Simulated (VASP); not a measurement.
Computed with PBE GGA, VASP's PBE PAW potentials (set 64) (plane waves; VASP).

Input for VASP

File KPOINTS:
```
Automatic mesh
0
Gamma
1 1 1
0 0 0
```

POSCAR:
```
Zn36O35
1
    4.9323206973    -8.5430314063     0.0000000000
    4.9323206973     8.5430314063     0.0000000000
    0.0000000000     0.0000000000    10.5847754337
Zn O
36 35
Direct
  0.2202716333   0.1103488206   0.2483441327
  0.1096579500   0.2213463170   0.0009791171
  0.2183495972   0.1093918663   0.7532988897
  0.1088343321   0.2209141160   0.5024384073
  0.2202507867   0.4429174290   0.2484133712
  0.1115774014   0.5565657920   0.0014816572
  0.2182353404   0.4421214486   0.7533128442
  0.1105829527   0.5547038757   0.4997152384
  0.2220662598   0.7775254695   0.2507883723
  0.1116500357   0.8880853772   0.0014565703
  0.2220686829   0.7776320154   0.7500938606
  0.1106689759   0.8890341336   0.4997616708
  0.5567068678   0.1103084012   0.2483272996
  0.4423081503   0.2179793833   0.9968005836
  0.5576502466   0.1093455258   0.7533102616
  0.4237579891   0.1807435827   0.5133828217
  0.5554488009   0.4442034293   0.2113151935
  0.4422183842   0.5574369692   0.9969941378
  0.5553902190   0.4442943295   0.7525049990
  0.4234899768   0.5759929349   0.5134706959
  0.5566465658   0.7792684263   0.2484586379
  0.4431345321   0.8881098895   0.0014511569
  0.5575834225   0.7813799877   0.7533531893
  0.4449749196   0.8890745734   0.4998065574
  0.8887067558   0.1107718100   0.2508445787
  0.7783639786   0.2213610699   0.0009698824
  0.8887620265   0.1109135443   0.7507697357
  0.7787449703   0.2208599296   0.5024489958
  0.8892879896   0.4428663714   0.2483813915
  0.7818013665   0.5574788625   0.9969587148
  0.8903785987   0.4420771431   0.7533300571
  0.8189949067   0.5759615416   0.5134893435
  0.8892281849   0.7793030325   0.2484235379
  0.7783001333   0.8899575726   0.0010452312
  0.8903664216   0.7814199444   0.7533087165
  0.7786785868   0.8907888635   0.5024052525
  0.2220081926   0.1125210259   0.4385081050
  0.1104222599   0.2217265255   0.1900898579
  0.2209931755   0.1102434529   0.9413374206
  0.1112133494   0.2221942330   0.6906979665
  0.2217733862   0.4424148495   0.4385325719
  0.1112076471   0.5558097210   0.1907686593
  0.2209553426   0.4437407956   0.9413594863
  0.1107873117   0.5551359769   0.6889015405
  0.2221296136   0.7776026841   0.4406838702
  0.1111513453   0.8883689545   0.1907874548
  0.2221389359   0.7775659637   0.9395251198
  0.1108218050   0.8888870747   0.6889450489
  0.5572627366   0.1124873591   0.4384878245
  0.4435920121   0.2205661923   0.1902661927
  0.5559403269   0.1102934152   0.9413239402
  0.4443998026   0.2221572998   0.6928559543
  0.4436028685   0.5559557246   0.1903819527
  0.5554446569   0.4442805286   0.9436024731
  0.4443270951   0.5553202039   0.6928420992
  0.5571211713   0.7777646766   0.4385653791
  0.4437754347   0.8883281846   0.1907866673
  0.5559268650   0.7787091389   0.9413646125
  0.4446112259   0.8888844832   0.6889793693
  0.8887458218   0.1107747975   0.4399052468
  0.7779102818   0.2217215950   0.1900770977
  0.8887567996   0.1108329202   0.9397481240
  0.7775605708   0.2221754545   0.6907163897
  0.8871033959   0.4423482328   0.4385275789
  0.7790663000   0.5560170521   0.1903671663
  0.8893952335   0.4437732493   0.9413612409
  0.7775077917   0.5553004753   0.6928971829
  0.8871654554   0.7776611601   0.4385472132
  0.7778095749   0.8890539456   0.1901100308
  0.8895113203   0.7787680078   0.9413391987
  0.7774829517   0.8884588665   0.6906778601
```

**INCAR**
```
SYSTEM  =  Zn36O35
PREC  =  Normal; ENCUT  =  400; LREAL  =  Auto
LASPH  =  T; ISYM  =  0; NELECT  =  640.0
EDIFF  =  1E-6; NELM  =  100; NELMIN  =  4
ALGO  =  Fast; LMAXMIX  =  4
ISMEAR  =  0; SIGMA  =  0.05
GGA  =  PE
ISPIN  =  2; MAGMOM  =  71*0.0282; NUPDOWN  =  2
LWAVE  =  T; LCHARG  =  F; LORBIT  =  11
LHYPERFINE  =  T
```

POTCAR, in this order: Zn O (PBE.64 set). Program: vasp_gam. Read from the step before: WAVECAR.

What VASP printed:

**OUTCAR**
```
 ion  position               nearest neighbor table
   1  0.220  0.110  0.248-  38 1.99  46 1.99  50 2.00  37 2.01
   2  0.110  0.221  0.001-  62 2.00  38 2.00  43 2.00  39 2.00
   3  0.218  0.109  0.753-  39 1.99  40 1.99  48 2.00  52 2.03
   4  0.109  0.221  0.502-  40 1.99  60 1.99  41 2.01  37 2.01
   5  0.220  0.443  0.248-  38 1.99  42 1.99  53 2.00  41 2.01
   6  0.112  0.557  0.001-  47 2.00  66 2.00  43 2.00  42 2.00
   7  0.218  0.442  0.753-  43 1.99  40 1.99  44 2.00  55 2.03
   8  0.111  0.555  0.500-  44 2.00  45 2.00  41 2.02  64 2.02  32 2.99  20 2.99
   9  0.222  0.778  0.251-  57 2.00  42 2.00  46 2.00  45 2.01
  10  0.112  0.888  0.001-  47 2.00  70 2.00  39 2.00  46 2.00
  11  0.222  0.778  0.750-  47 2.01  48 2.01  44 2.01  59 2.01
  12  0.111  0.889  0.500-  48 2.00  45 2.00  37 2.02  68 2.02  32 2.99  16 2.99
  13  0.557  0.110  0.248-  61 1.99  57 1.99  50 2.00  49 2.01
  14  0.442  0.218  0.997-  39 1.98  51 1.98  54 2.01  50 2.05  17 2.98
  15  0.558  0.109  0.753-  51 1.99  63 1.99  59 2.00  52 2.03
  16  0.424  0.181  0.513-  37 1.92  49 1.92  52 1.93  24 2.99  12 2.99
  17  0.555  0.444  0.211-  53 1.92  65 1.92  50 1.92  30 2.98  18 2.98  14 2.98
  18  0.442  0.557  0.997-  43 1.98  58 1.98  54 2.01  53 2.05  17 2.98
  19  0.555  0.444  0.753-  55 2.00  67 2.00  52 2.00  54 2.02
  20  0.423  0.576  0.513-  41 1.92  56 1.92  55 1.93   8 2.99  24 2.99
  21  0.557  0.779  0.248-  69 1.99  57 1.99  53 2.00  56 2.01
  22  0.443  0.888  0.001-  47 2.00  58 2.00  51 2.00  57 2.00
  23  0.558  0.781  0.753-  58 1.99  71 1.99  59 2.00  55 2.03
  24  0.445  0.889  0.500-  59 2.00  45 2.00  49 2.02  56 2.02  16 2.99  20 2.99
...
```

OSZICAR:
```
       N       E                     dE             d eps       ncg     rms          rms(c)
DAV:   1    -0.314416119501E+03   -0.31442E+03   -0.19548E-05  2240   0.395E-02    0.561E-03
RMM:   2    -0.314416119136E+03    0.36541E-06   -0.49456E-06  1542   0.672E-03    0.335E-03
RMM:   3    -0.314416119066E+03    0.69951E-07   -0.77183E-07  1085   0.206E-03    0.107E-03
RMM:   4    -0.314416119032E+03    0.33571E-07   -0.25307E-07  1036   0.107E-03
   1 F= -.31441612E+03 E0= -.31440192E+03  d E =-.284041E-01  mag=     2.0000
```

File OUTCAR:
```
------------------------ aborting loop because EDIFF is reached ----------------------------------------
  FORCE on cell =-STRESS in cart. coord.  units (eV):
  Direction    XX          YY          ZZ          XY          YZ          ZX
  --------------------------------------------------------------------------------------
  Total      -27.9485099    -27.3950387    -30.2353832     -0.0086147     -0.0028062     -0.0029020
  in kB      -50.1989099    -49.2048086    -54.3064115     -0.0154731     -0.0050403     -0.0052124
  external PRESSURE =     -51.2367100 kB  Pullay stress =       0.0000000 kB
  volume of cell :      892.02
      direct lattice vectors                 reciprocal lattice vectors
     4.932320697 -8.543031406  0.000000000     0.101372159 -0.058527234  0.000000000
     4.932320697  8.543031406  0.000000000     0.101372159  0.058527234  0.000000000
     0.000000000  0.000000000 10.584775434     0.000000000  0.000000000  0.094475316
 POSITION                                       TOTAL-FORCE (eV/Angst)
 -----------------------------------------------------------------------------------
      1.63073     -0.93907      2.62867        -0.002844     -0.001508      0.000768
      1.63262      0.95416      0.01036        -0.005568      0.001316      0.014252
      1.61653     -0.93083      7.97350        -0.013140      0.002867     -0.000090
      1.62643      0.95750      5.31820        -0.006784      0.000719      0.001068
      3.27096      1.90225      2.62940        -0.001789      0.000645     -0.000862
      3.29550      3.80155      0.01568         0.001252      0.001937      0.007799
      3.25709      1.91267      7.97365        -0.004745      0.005687      0.001151
      3.28141      3.79414      5.28937        -0.000612     -0.000202     -0.000863
      4.93031      4.74531      2.65454         0.002325      0.003187      0.002029
      4.93102      6.63311      0.01542         0.001475     -0.003842      0.010848
      4.93084      4.74619      7.93958        -0.001840     -0.001276      0.016613
      4.93086      6.64960      5.28987        -0.000056      0.002296     -0.000887
      3.28993     -3.81360      2.62849        -0.002668     -0.001241      0.001596
      3.25675     -1.91645     10.55091        -0.006687     -0.005109     -0.010023
      3.28984     -3.82988      7.97362        -0.001881     -0.011633      0.000745
      2.98160     -2.07608      5.43404         0.004550      0.002788      0.011914
      4.93061     -0.95037      2.23672        -0.003850     -0.005578     -0.012904
      4.93062      0.98432     10.55296         0.000498      0.004988     -0.018857
      4.93076     -0.94910      7.96510        -0.002442     -0.002568      0.005208
      4.92977      1.30284      5.43497         0.006808      0.000961      0.001609
      6.58916      1.90187      2.62988        -0.000553      0.003451     -0.000093
      6.56612      3.80144      0.01536        -0.003356      0.003659      0.011202
      6.60420      1.91190      7.97407         0.006636      0.003760     -0.001523
      6.57996      3.79396      5.29034         0.000748     -0.000581      0.000443
      4.92975     -6.64592      2.65513         0.004325      0.002975      0.002520
      4.93096     -4.75849      0.01027        -0.002467     -0.004185      0.014230
      4.93072     -6.64518      7.94673         0.000718     -0.000921      0.010897
      4.93037     -4.76603      5.31831         0.001094     -0.004707      0.001942
      6.57061     -3.81379      2.62906         0.000921      0.000564      0.001826
      6.60576     -1.91639     10.55258         0.004729     -0.003801     -0.017850
      6.57210     -3.82985      7.97383         0.002540     -0.008454      0.000913
      6.88037     -2.07624      5.43517         0.002058      0.001205      0.005571
      8.22973     -0.93909      2.62951         0.002802     -0.003620      0.000931
      8.22838      0.95389      0.01106         0.003683      0.001524      0.010889
      8.24579     -0.93073      7.97360         0.006892      0.000779      0.000479
      8.23435      0.95776      5.31785         0.001126     -0.000815      0.002377
      1.65001     -0.93535      4.64151         0.004350     -0.005938     -0.002914
      1.63826      0.95088      2.01206         0.009878     -0.007238     -0.003467
      1.63377     -0.94614      9.96385        -0.010631      0.003619     -0.002953
      1.64447      0.94811      7.31088        -0.007196      0.004746      0.006068
      3.27599      1.88495      4.64177         0.008949      0.002094     -0.003614
      3.28994      3.79825      2.01924        -0.002834     -0.002913      0.001155
      3.27849      1.90326      9.96408        -0.007584      0.007414     -0.003425
      3.28455      3.79608      7.29187         0.008702      0.002353     -0.008026
      4.93100      4.74542      4.66454        -0.003074     -0.000185     -0.004325
      4.92995      6.63979      2.01944         0.002960      0.005007     -0.002212
      4.93087      4.74503      9.94466        -0.001664     -0.000719     -0.014071
      4.93088      6.64704      7.29233         0.001615     -0.008841     -0.010458
      3.30342     -3.79973      4.64130        -0.002115      0.006101     -0.003302
      3.27584     -1.90532      2.01392         0.005557      0.003209      0.000065
      3.28608     -3.80718      9.96370        -0.003603     -0.011414      0.000433
      3.28767     -1.89862      7.33372        -0.002413      0.000572     -0.012846
      4.93014      0.95983      2.01515        -0.000509     -0.002248      0.000454
      4.93097     -0.94968      9.98782         0.002797      0.002602      0.012068
      4.93058      0.94822      7.33358        -0.001145      0.006153     -0.004893
      6.58409      1.88496      4.64212        -0.009157     -0.000670     -0.001969
      6.57036      3.79783      2.01943         0.006890     -0.001237     -0.004178
      6.58285      1.90324      9.96413         0.006359      0.005083     -0.000399
      6.57723      3.79544      7.29269        -0.009251      0.005554     -0.009645
      4.92996     -6.64623      4.65630         0.004935      0.002425      0.006870
      4.93050     -4.75154      2.01192        -0.002677      0.011126     -0.004494
      4.93030     -6.64583      9.94702         0.000579      0.001161      0.004563
      4.93102     -4.74467      7.31108        -0.000970     -0.009106      0.004667
      6.55728     -3.79956      4.64172         0.005449      0.006608     -0.003804
      6.58506     -1.90552      2.01499        -0.006376      0.003869     -0.001761
      6.57561     -3.80696      9.96410         0.003548     -0.010651     -0.001656
      6.57384     -1.89832      7.33416         0.004278     -0.000638     -0.009089
      8.21146     -0.93550      4.64192        -0.004560     -0.005972     -0.001897
      8.22151      0.95036      2.01227        -0.007940     -0.003832     -0.002130
      8.22849     -0.94608      9.96386         0.006034      0.002406     -0.000843
      8.21696      0.94807      7.31067         0.006917      0.004235      0.006161
 -----------------------------------------------------------------------------------
    total drift:                                0.009016     -0.001127      0.040637
  FREE ENERGIE OF THE ION-ELECTRON SYSTEM (eV)
  ---------------------------------------------------
  free  energy   TOTEN  =      -314.4161190322 eV

  energy  without entropy=     -314.3877149469  energy(sigma->0) =     -314.40191699

 total charge

# of ion       s       p       d       tot
------------------------------------------
    1        0.441   0.451   9.885  10.777
    2        0.443   0.453   9.882  10.778
    3        0.444   0.450   9.883  10.777
    4        0.440   0.448   9.887  10.776
    5        0.441   0.451   9.885  10.777
    6        0.443   0.453   9.881  10.777
    7        0.444   0.450   9.883  10.777
    8        0.447   0.451   9.882  10.779
    9        0.443   0.453   9.883  10.778
   10        0.443   0.453   9.881  10.777
   11        0.440   0.445   9.881  10.767
   12        0.447   0.450   9.881  10.779
   13        0.441   0.451   9.885  10.777
...
```
(Selected blocks of OUTCAR.)

**OUTCAR**
```
 val. band max:        1.3342364712   @ k =   0.0000   0.0000   0.0000

 cond. band min:       0.8228707264   @ k =   0.0000   0.0000   0.0000


 Fermi energy:         1.5763607127

 spin component 1

 k-point     1 :       0.0000    0.0000    0.0000
  band No.  band energies     occupation
      1     -17.0509      1.00000
      2     -16.7628      1.00000
      3     -16.7431      1.00000
      4     -16.7268      1.00000
      5     -16.7255      1.00000
      6     -16.6551      1.00000
      7     -16.6542      1.00000
      8     -16.5885      1.00000
      9     -16.5234      1.00000
     10     -16.5212      1.00000
     11     -16.5005      1.00000
     12     -16.4993      1.00000
     13     -16.4943      1.00000
     14     -16.4444      1.00000
     15     -16.4438      1.00000
     16     -16.4429      1.00000
     17     -16.4288      1.00000
     18     -16.3853      1.00000
     19     -16.3163      1.00000
     20     -16.3150      1.00000
     21     -16.3105      1.00000
     22     -16.3098      1.00000
     23     -16.3056      1.00000
     24     -16.3012      1.00000
     25     -16.2789      1.00000
     26     -16.2206      1.00000
     27     -16.1852      1.00000
     28     -16.1850      1.00000
     29     -16.1849      1.00000
     30     -16.1838      1.00000
     31     -16.1837      1.00000
     32     -16.1651      1.00000
     33     -16.1631      1.00000
     34     -16.1619      1.00000
     35     -16.1147      1.00000
     36      -5.3233      1.00000
     37      -5.2785      1.00000
     38      -5.2783      1.00000
     39      -5.2644      1.00000
     40      -5.2326      1.00000
     41      -5.2320      1.00000
     42      -5.1859      1.00000
     43      -5.1857      1.00000
     44      -5.1830      1.00000
     45      -5.1718      1.00000
     46      -5.1714      1.00000
     47      -5.1268      1.00000
     48      -5.0660      1.00000
     49      -5.0659      1.00000
...
```

At this cut-off the stress carries a Pulay error, which pulls relaxed volumes low. The cell is charged, with a uniform compensating background.  The supercell is sampled at Γ alone, which is coarse: total energies, pressure and levels can be off, energies of defects by several tenths of an eV.

The cell is a supercell with a defect, built from ZnO (wurtzite): vac_O, charge +2. NUPDOWN = 2 holds it in a triplet, which is an excited state: the ground state of this vacancy at charge +2 is a closed-shell singlet. The energy, forces and levels above are the triplet's, and the printed band edges, with the valence maximum above the conduction minimum, don't give the gap of ZnO.
